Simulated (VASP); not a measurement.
All values below come from PBEsol GGA with spin-orbit coupling, VASP's PBE PAW potentials (set 64) (plane waves; VASP 6.6.1).

The input files of a VASP run:

### KPOINTS_OPT
```
k-points along high-symmetry lines
8
Line-mode
Reciprocal
  0.000000   0.000000   0.000000 ! GAMMA
  0.500000   0.000000   0.500000 ! X

  0.500000   0.000000   0.500000 ! X
  0.625000   0.250000   0.625000 ! U

  0.375000   0.375000   0.750000 ! K
  0.000000   0.000000   0.000000 ! GAMMA

  0.000000   0.000000   0.000000 ! GAMMA
  0.500000   0.500000   0.500000 ! L

  0.500000   0.500000   0.500000 ! L
  0.500000   0.250000   0.750000 ! W

  0.500000   0.250000   0.750000 ! W
  0.500000   0.000000   0.500000 ! X
```

### KPOINTS
```
K-points
0
gamma
 15 15 15
```

INCAR:
```
ALGO  =  Normal
EDIFF  =  1E-6
ENCUT  =  400
GGA  =  PS
GGA_COMPAT  =  F
ISMEAR  =  0
LASPH  =  T
LCHARG  =  F
LMAXMIX  =  4
LREAL  =  F
LSORBIT  =  T
LWAVE  =  F
MAGMOM  =  0 0 0 0 0 0
NELM  =  100
PREC  =  Accurate
SIGMA  =  0.05
SYSTEM  =  NiH
```

**POSCAR**
```
NiH
1
    0.0000000000     1.8326282343     1.8326282343
    1.8326282343     0.0000000000     1.8326282343
    1.8326282343     1.8326282343     0.0000000000
Ni H
1 1
Direct
  0.0000000000   0.0000000000   0.0000000000
  0.5000000000   0.5000000000   0.5000000000
```

POTCAR, in this order: Ni H (PBE.64 set). Program: vasp_ncl.

The resulting files:

OSZICAR:
```
       N       E                     dE             d eps       ncg     rms          rms(c)
DAV:   1     0.421138969772E+02    0.42114E+02   -0.43482E+03  4616   0.137E+03
DAV:   2    -0.914021331872E+01   -0.51254E+02   -0.48233E+02  4336   0.247E+02
DAV:   3    -0.108158885922E+02   -0.16757E+01   -0.16487E+01  4792   0.573E+01
DAV:   4    -0.108363084051E+02   -0.20420E-01   -0.20410E-01  5160   0.539E+00
DAV:   5    -0.108367681879E+02   -0.45978E-03   -0.45976E-03  4772   0.692E-01    0.116E+01
DAV:   6    -0.101232342541E+02    0.71353E+00   -0.65302E+00  4604   0.742E+01    0.641E+00
DAV:   7    -0.971148284372E+01    0.41175E+00   -0.14487E+00  4602   0.334E+01    0.258E+00
DAV:   8    -0.969317588944E+01    0.18307E-01   -0.12903E-02  6340   0.167E+00    0.667E-01
DAV:   9    -0.969186655816E+01    0.13093E-02   -0.13720E-03  6252   0.531E-01    0.174E-01
DAV:  10    -0.969182364036E+01    0.42918E-04   -0.89298E-05  5744   0.126E-01    0.518E-02
DAV:  11    -0.969182264207E+01    0.99829E-06   -0.25093E-05  5310   0.812E-02    0.133E-02
DAV:  12    -0.969182056081E+01    0.20813E-05   -0.29722E-06  5134   0.337E-02    0.719E-03
DAV:  13    -0.969181993293E+01    0.62788E-06   -0.32906E-07  2298   0.167E-02
   1 F= -.96918199E+01 E0= -.96913231E+01  d E =-.993676E-03  mag=     0.0000    -0.0000    -0.0000
       N       E                     dE             ncg
```

**OUTCAR**
```
------------------------ aborting loop because EDIFF is reached ----------------------------------------
  FORCE on cell =-STRESS in cart. coord.  units (eV):
  Direction    XX          YY          ZZ          XY          YZ          ZX
  --------------------------------------------------------------------------------------
  Total       -0.0039104     -0.0039104     -0.0039104     -0.0000000     -0.0000000      0.0000000
  in kB       -0.5089487     -0.5089487     -0.5089487     -0.0000000     -0.0000000      0.0000000
  external PRESSURE =      -0.5089487 kB  Pullay stress =       0.0000000 kB
  volume of cell :       12.31
      direct lattice vectors                 reciprocal lattice vectors
     0.000000000  1.832628234  1.832628234    -0.272832204  0.272832204  0.272832204
     1.832628234  0.000000000  1.832628234     0.272832204 -0.272832204  0.272832204
     1.832628234  1.832628234  0.000000000     0.272832204  0.272832204 -0.272832204
  FREE ENERGIE OF THE ION-ELECTRON SYSTEM (eV)
  ---------------------------------------------------
  free  energy   TOTEN  =        -9.6918199329 eV

  energy  without entropy=       -9.6908262574  energy(sigma->0) =       -9.69132310

 Ion:    1  E_soc:     -0.0172394

 Ion:    2  E_soc:     -0.0000002
```
(Selected blocks of OUTCAR.)

File OUTCAR:
```
 val. band max:        9.5271244523   @ k =   0.4667   0.3333   0.1333

 cond. band min:       9.5659773884   @ k =   0.4667   0.3333   0.0667


 Fermi energy:         9.5557811356

 k-point     1 :       0.0000    0.0000    0.0000
  band No.  band energies     occupation
      1      -3.0783      1.00000
      2      -3.0783      1.00000
      3       7.3778      1.00000
      4       7.3778      1.00000
      5       7.3778      1.00000
      6       7.3778      1.00000
      7       7.5211      1.00000
      8       7.5211      1.00000
      9       8.3186      1.00000
     10       8.3186      1.00000
     11       8.3186      1.00000
     12       8.3186      1.00000
     13      24.7975      0.00000
     14      24.7975      0.00000
     15      30.8592      0.00000
     16      30.8592      0.00000
     17      30.8744      0.00000
     18      30.8744      0.00000

 k-point     2 :       0.0667    0.0000    0.0000
  band No.  band energies     occupation
      1      -2.9291      1.00000
      2      -2.9291      1.00000
      3       7.3504      1.00000
      4       7.3504      1.00000
      5       7.4064      1.00000
      6       7.4064      1.00000
      7       7.5384      1.00000
      8       7.5384      1.00000
      9       8.2917      1.00000
     10       8.2917      1.00000
     11       8.3041      1.00000
     12       8.3041      1.00000
     13      23.9788      0.00000
     14      23.9788      0.00000
     15      29.8825      0.00000
     16      29.8825      0.00000
     17      30.8161      0.00000
     18      30.8360      0.00000

 k-point     3 :       0.1333    0.0000    0.0000
  band No.  band energies     occupation
      1      -2.4870      1.00000
      2      -2.4870      1.00000
      3       7.2214      1.00000
      4       7.2214      1.00000
      5       7.4647      1.00000
      6       7.4647      1.00000
      7       7.6145      1.00000
      8       7.6145      1.00000
      9       8.2378      1.00000
...
```

The structure comes from a computed database's NiH entry (Fm-3m); how it stands against other phases isn't given here. It was relaxed first.
